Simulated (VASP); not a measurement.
Computed with AM05 GGA, VASP's PBE PAW potentials (set 64) (plane waves; VASP).

Input for VASP

### POSCAR
```
InAs
1
    0.0000000000     3.0523106203     3.0523106203
    3.0523106203     0.0000000000     3.0523106203
    3.0523106203     3.0523106203     0.0000000000
In As
1 1
Direct
  0.0000000000   0.0000000000   0.0000000000
  0.2500000000   0.2500000000   0.2500000000
```

INCAR:
```
ALGO = Normal   ! blocked Davidson
LREAL = .False.   ! projection in real space or not
SYSTEM = InAs
LMAXMIX = 4   ! l cut-off of mixed one-centre charges
ENCUT = 520   ! plane-wave cut-off (eV)
LCHARG = .False.
ICHARG = 11
LWAVE = .False.
ISMEAR = 0   ! Gaussian
NELM = 100
LASPH = .True.   ! aspherical one-centre terms
SIGMA = 0.05   ! width (eV)
EDIFF = 1E-7
PREC = Accurate
LORBIT = 11
GGA = AM   ! AM05
```

KPOINTS:
```
k-points along high-symmetry lines
15
Line-mode
Reciprocal
  0.000000   0.000000   0.000000 ! GAMMA
 -0.500000  -0.500000   0.000000 ! X

 -0.500000  -0.500000   0.000000 ! X
 -0.375000  -0.375000   0.250000 ! U

 -0.375000  -0.000000   0.375000 ! K
  0.000000   0.000000   0.000000 ! GAMMA

  0.000000   0.000000   0.000000 ! GAMMA
 -0.000000  -0.000000   0.500000 ! L

 -0.000000  -0.000000   0.500000 ! L
 -0.500000  -0.250000   0.250000 ! W

 -0.500000  -0.250000   0.250000 ! W
 -0.500000  -0.500000   0.000000 ! X
```

POTCAR, in this order: In_d As (PBE.64 set). Program: vasp_std. Read from the step before: CHGCAR.

The run wrote:

### OSZICAR
```
       N       E                     dE             d eps       ncg     rms          rms(c)
DAV:   1     0.113634667235E+03    0.11363E+03   -0.85610E+03  2345   0.149E+03
DAV:   2     0.186867999133E+01   -0.11177E+03   -0.10848E+03  2415   0.325E+02
DAV:   3    -0.651141409014E+01   -0.83801E+01   -0.82014E+01  3095   0.915E+01
DAV:   4    -0.673457668844E+01   -0.22316E+00   -0.22258E+00  2662   0.170E+01
DAV:   5    -0.674413003866E+01   -0.95534E-02   -0.95521E-02  3469   0.310E+00
DAV:   6    -0.674443818255E+01   -0.30814E-03   -0.30814E-03  2921   0.455E-01
DAV:   7    -0.674444571541E+01   -0.75329E-05   -0.75331E-05  3494   0.765E-02
DAV:   8    -0.674444584391E+01   -0.12850E-06   -0.12881E-06  2838   0.971E-03
DAV:   9    -0.674444584551E+01   -0.16030E-08   -0.16785E-08  2005   0.146E-03
   1 F= -.67444458E+01 E0= -.67428951E+01  d E =-.310146E-02
```

### OUTCAR
```
 val. band max:        4.1549519978   @ k =   0.0000   0.0000   0.0000

 cond. band min:       4.4325803681   @ k =   0.0000   0.0000   0.0357



 k-point     1 :       0.0000    0.0000    0.0000
  band No.  band energies     occupation
      1     -10.1424      2.00000
      2     -10.1424      2.00000
      3     -10.1424      2.00000
      4     -10.0285      2.00000
      5     -10.0285      2.00000
      6      -7.5294      2.00000
      7       3.7931      2.00000
      8       4.1550      1.46088
      9       4.1550      1.46088
     10       4.1550      1.46087
     11       8.0254      0.00000
     12       8.0254      0.00000
     13       8.0254      0.00000

 k-point     2 :      -0.0357   -0.0357    0.0000
  band No.  band energies     occupation
      1     -10.1450      2.00000
      2     -10.1415      2.00000
      3     -10.1415      2.00000
      4     -10.0288      2.00000
      5     -10.0283      2.00000
      6      -7.5123      2.00000
      7       3.4188      2.00000
      8       4.1050      1.95735
      9       4.1050      1.95735
     10       4.5297      0.00000
     11       7.9545      0.00000
     12       8.0940      0.00000
     13       8.0940      0.00000

 k-point     3 :      -0.0714   -0.0714    0.0000
  band No.  band energies     occupation
      1     -10.1527      2.00000
      2     -10.1389      2.00000
      3     -10.1389      2.00000
      4     -10.0298      2.00000
      5     -10.0275      2.00000
      6      -7.4614      2.00000
      7       2.9130      2.00000
      8       3.9662      2.00000
      9       3.9662      2.00000
     10       5.0338      0.00000
     11       7.7662      0.00000
     12       8.2890      0.00000
     13       8.2890      0.00000

 k-point     4 :      -0.1071   -0.1071    0.0000
  band No.  band energies     occupation
      1     -10.1646      2.00000
      2     -10.1346      2.00000
      3     -10.1346      2.00000
      4     -10.0315      2.00000
...
```

The density is held fixed in this step, so its total energy and stress have no physical meaning. Unless said otherwise, spin-orbit coupling is left out, though it shifts the bands of the heavy elements here.

The compound is InAs in the zinc blende structure. It was relaxed first.

The band edges printed at the top of OUTCAR don't bound a real gap. The threefold p-like level at Γ (4.1550 eV) is only partly filled, so the gap is zero here. The single s-like level, which should be the conduction band minimum, lies below it at 3.7931 eV. This inverted order is a failure of the semilocal functional: real InAs is a semiconductor with a small direct gap.
